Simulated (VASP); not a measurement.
# KPb (P-6m2) in VASP: single point with r2SCAN

Aim: the single point of KPb with r2SCAN.

Everything below comes from runs of VASP 6.6.1. Logs are shortened: lines on timing, memory, paths and dates and some standing lists are left out, and cuts for length are marked.

**1. The cell of the first run**

It takes space group P-6m2 (No. 187, hexagonal). Conventional cell: a = 3.708 Å, b = 3.708 Å, c = 6.072 Å, α = 90.00°, β = 90.00°, γ = 120.00°. K (site symmetry -6m2) has 6 K at 3.71 Å and 6 Pb at 3.71 Å within 4.9 Å. Within 4.9 Å of Pb (site symmetry -6m2) lie 6 Pb at 3.71 Å and 6 K at 3.71 Å.

**2. Single point, r2SCAN**

Input file POSCAR:

```
KPb
1.0
    3.7080754668      0.0000000000      0.0000000000
   -1.8540377334      3.2112875534      0.0000000000
    0.0000000000      0.0000000000      6.0715934767
K Pb
1 1
Direct
    0.0000000000      0.0000000000      0.0000000000
    0.6666666667      0.3333333333      0.5000000000
```

Input file INCAR.step1:

```
SYSTEM = KPb
PREC     = Accurate       ! precision mode
ENCUT    = 520            ! plane-wave cutoff, eV
ISMEAR   = 0              ! smearing method
SIGMA    = 0.1            ! smearing width, eV
LREAL    = .FALSE.        ! projectors in reciprocal space
LASPH    = .TRUE.         ! aspherical terms in the spheres
NELM     = 100            ! most SCF steps
NBANDS   = 18             ! bands
GGA      = PE             ! functional
ALGO     = Normal         ! electronic algorithm
EDIFF    = 1E-4           ! SCF threshold, eV
LWAVE    = .TRUE.         ! write WAVECAR
LCHARG   = .FALSE.        ! write CHGCAR
```

Input file INCAR.step2:

```
SYSTEM = KPb
PREC     = Accurate       ! precision mode
ENCUT    = 520            ! plane-wave cutoff, eV
EDIFF    = 1E-6           ! SCF threshold, eV
ISMEAR   = 0              ! smearing method
SIGMA    = 0.1            ! smearing width, eV
LREAL    = .FALSE.        ! projectors in reciprocal space
LASPH    = .TRUE.         ! aspherical terms in the spheres
NELM     = 100            ! most SCF steps
ALGO     = Normal         ! electronic algorithm
ISIF     = 2              ! what is computed and relaxed
LWAVE    = .FALSE.        ! write WAVECAR
LCHARG   = .TRUE.         ! write CHGCAR
METAGGA  = R2SCAN         ! meta-GGA
LMIXTAU  = .TRUE.       
LELF     = .TRUE.         ! ELF
LVHAR    = .TRUE.       
NBANDS   = 18             ! bands
ISTART   = 1
```

Input file KPOINTS:

```
regular mesh
0
G
  18 18 10
  0 0 0
```

Potentials or basis: VASP PAW PBE potentials, release 64 (K_sv, Pb_d).

The run is started by

```
cat potpaw_PBE.64/K_sv/POTCAR potpaw_PBE.64/Pb_d/POTCAR > POTCAR
cp INCAR.step1 INCAR
mpirun -np 1 vasp_std > vasp.out
cp INCAR.step2 INCAR
mpirun -np 1 vasp_std > vasp.out
```

OUTCAR:

```text
SYSTEM = KPb
   PREC = Accurate
   ENCUT = 520
   EDIFF = 1E-6
   ISMEAR = 0
   LREAL = .FALSE.
   LASPH = .TRUE.
   NELM = 100
   ISIF = 2
   METAGGA = R2SCAN
   ISTART = 1

 ion  position               nearest neighbor table
   1  0.000  0.000  0.000-   2 3.71   2 3.71   2 3.71   2 3.71   2 3.71   2 3.71
   2  0.667  0.333  0.500-   1 3.71   1 3.71   1 3.71   1 3.71   1 3.71   1 3.71

  LATTYP: Found a hexagonal cell.
 ALAT       =     3.7080754668
 C/A-ratio  =     1.6373974939

  Lattice vectors:

 A1 = (   3.7080754668,   0.0000000000,   0.0000000000)
 A2 = (  -1.8540377334,   3.2112875534,   0.0000000000)
 A3 = (   0.0000000000,   0.0000000000,   6.0715934767)

Analysis of symmetry for initial positions (statically):
=====================================================================
 Subroutine PRICEL returns:
 Original cell was already a primitive cell.

 Routine SETGRP: Setting up the symmetry group for a
 hexagonal supercell.

 Subroutine GETGRP returns: Found 12 space group operations
 (whereof 12 operations were pure point group operations)
 out of a pool of 24 trial point group operations.

The static configuration has the point symmetry D_3h.

Analysis of symmetry for dynamics (positions and initial velocities):
=====================================================================
 Subroutine PRICEL returns:
 Original cell was already a primitive cell.

 Routine SETGRP: Setting up the symmetry group for a
 hexagonal supercell.

 Subroutine GETGRP returns: Found 12 space group operations
 (whereof 12 operations were pure point group operations)
 out of a pool of 24 trial point group operations.

The dynamic configuration has the point symmetry D_3h.

 Subroutine INISYM returns: Found 12 space group operations
 (whereof 12 operations are pure point group operations),
 and found     1 'primitive' translations

----------------------------------------------------------------------------------------

                                     Primitive cell

  volume of cell :      72.2987

  direct lattice vectors                    reciprocal lattice vectors
     3.708075467  0.000000000  0.000000000     0.269681674  0.155700787  0.000000000
    -1.854037733  3.211287553  0.000000000     0.000000000  0.311401574  0.000000000
     0.000000000  0.000000000  6.071593477     0.000000000  0.000000000  0.164701409

  length of vectors
     3.708075467  3.708075467  6.071593477     0.311401574  0.311401574  0.164701409

[... 79 lines left out ...]
   NELM   =    100;   NELMIN=  2; NELMDL=  0     # of ELM steps
   EDIFF  = 0.1E-05   stopping-criterion for ELM
   LREAL  =      F    real-space projection
   EDIFFG = 0.1E-04   stopping-criterion for IOM
   NSW    =      0    number of steps for IOM
   IBRION =     -1    ionic relax: 0-MD 1-quasi-New 2-CG
   NFREE  =      0    steps in history (QN), initial steepest desc. (CG)
   ISIF   =      2    stress and relaxation
   ISYM   =      2    0-nonsym 1-usesym 2-fastsym
   POTIM  = 0.5000    time-step for ionic-motion
   TEBEG  =    0.0;   TEEND  =   0.0 temperature during run
   PSTRESS=    0.0 pullay stress
   NELECT =      23.0000    total number of electrons
   NUPDOWN=      -1.0000    fix difference up-down
   EMIN   =  10.00;   EMAX   =-10.00  energy-range for DOS
   EFERMI =   0.00;   METHOD = LEGACY
   ISMEAR =     0;   SIGMA  =   0.10  broadening in eV -4-tet -1-fermi 0-gaus
   EFERMI_NEDOS =   21; number of points for ismear=-14 and -15
   IALGO  =     38    algorithm
   IMIX   =      4    mixing-type and parameters
     AMIX     =   0.40;   BMIX     =  1.00
     AMIX_MAG =   1.60;   BMIX_MAG =  1.00
  volume/ion in A,a.u.               =      36.15       243.95
  Fermi-wavevector in a.u.,A,eV,Ry     =   1.117568  2.111897 16.993109  1.248958
  Thomas-Fermi vector in A             =   2.254192
   LORBIT       =      0    0 simple, 1 ext, 2 COOP (PROOUT), +10 PAW based schemes
   METAGGA = R2SCAN    functional components
   LHFCALC =     F    Hartree Fock is set to
   AEXX    =    0.0000 exact exchange contribution
   IVDW    =     0    specifies the selected vdW correction
   LEPSILON=     F    determine dielectric tensor
   LRPA    =     F    only Hartree local field effects (RPA)
 non-spin polarized calculation
 Gauss-broadening in eV      SIGMA  =   0.10
  energy-cutoff  :      520.00
  volume of cell :       72.30
 maximum number of plane-waves:      1968
 NGX is ok and might be reduce to    28
   NGX = 13   NGY = 13   NGZ = 23

 number of electron      23.0000002 magnetization

 Free energy of the ion-electron system (eV)
  ---------------------------------------------------
  ext. energy  EPLUGINS =         0.00000000
  ---------------------------------------------------
  free energy    TOTEN  =       -62.35525442 eV

  energy without entropy =      -62.34674508  energy(sigma->0) =      -62.35099975

 E-fermi :   3.3280     XC(G=0):  -8.9523

 val. band max:        3.3267262013   @ k =   0.3889   0.1111   0.2000
 cond. band min:       3.3328495597   @ k =   0.4444   0.1111   0.5000
 fundamental gap:      0.0061233584
 Fermi energy:         3.3279923372

 k-point     1 :       0.0000    0.0000    0.0000
  band No.  band energies     occupation
      1     -29.6835      2.00000
      2     -13.9320      2.00000
      3     -13.9320      2.00000
      4     -13.8565      2.00000
      5     -13.7696      2.00000
      6     -13.7696      2.00000
[... 481 lines left out ...]
      5     -13.7921      2.00000
      6     -13.7535      2.00000
[... 10 lines left out ...]
     17      10.0578      0.00000
     18      10.7353      0.00000

 [... further k-points ...]

------------------------ aborting loop because EDIFF is reached ----------------------------------------

  FORCE on cell =-STRESS in cart. coord.  units (eV):
  Direction    XX          YY          ZZ          XY          YZ          ZX
  --------------------------------------------------------------------------------------
  -------------------------------------------------------------------------------------
  Total       -0.0074483     -0.0074483     -0.0118251      0.0000000     -0.0000000      0.0000000
  in kB       -0.1650584     -0.1650584     -0.2620504      0.0000000     -0.0000000      0.0000000
  external PRESSURE =      -0.1973891 kB  Pullay stress =       0.0000000 kB

 VOLUME and BASIS-vectors are now :
 -----------------------------------------------------------------------------
  energy-cutoff  :      520.00
  volume of cell :       72.30
      direct lattice vectors                 reciprocal lattice vectors
     3.708075467  0.000000000  0.000000000     0.269681674  0.155700787  0.000000000
    -1.854037733  3.211287553  0.000000000     0.000000000  0.311401574  0.000000000
     0.000000000  0.000000000  6.071593477     0.000000000  0.000000000  0.164701409

 POSITION                                       TOTAL-FORCE (eV/Angst)
 -----------------------------------------------------------------------------------
      0.00000      0.00000      0.00000        -0.000000      0.000000      0.000000
      1.85404      1.07043      3.03580         0.000000     -0.000000      0.000000
 -----------------------------------------------------------------------------------
    total drift:                                0.000000     -0.000000      0.000000

  FREE ENERGIE OF THE ION-ELECTRON SYSTEM (eV)
  ---------------------------------------------------
  free  energy   TOTEN  =       -62.3552544198 eV

  energy  without entropy=      -62.3467450847  energy(sigma->0) =      -62.35099975
```

OUTCAR.step1:

```text
SYSTEM = KPb
   PREC = Accurate
   ENCUT = 520
   ISMEAR = 0
   LREAL = .FALSE.
   LASPH = .TRUE.
[... 727 lines left out ...]
      0.00000      0.00000      0.00000        -0.000000     -0.000000      0.000000
      1.85404      1.07043      3.03580         0.000000      0.000000      0.000000
 -----------------------------------------------------------------------------------
    total drift:                                0.000000     -0.000000      0.000000

  FREE ENERGIE OF THE ION-ELECTRON SYSTEM (eV)
  ---------------------------------------------------
  free  energy   TOTEN  =        -4.5330661787 eV

  energy  without entropy=       -4.5238061334  energy(sigma->0) =       -4.52843616
```

Wall time 21 min (1 thread of AMD EPYC 9755, shared host); peak memory 0.38 GiB.

Results:

| Item | Value |
| --- | --- |
| Free energy | -62.3553 eV |
| Pressure | 0.0 GPa |
| Band gap on the k mesh | zero (an odd number of electrons rules out a gap without spin polarisation) |

Caveat: the PAW data sets were made with another functional, which shifts forces and pressure a little; spin-orbit coupling is left out, which moves the levels of the heavy elements.
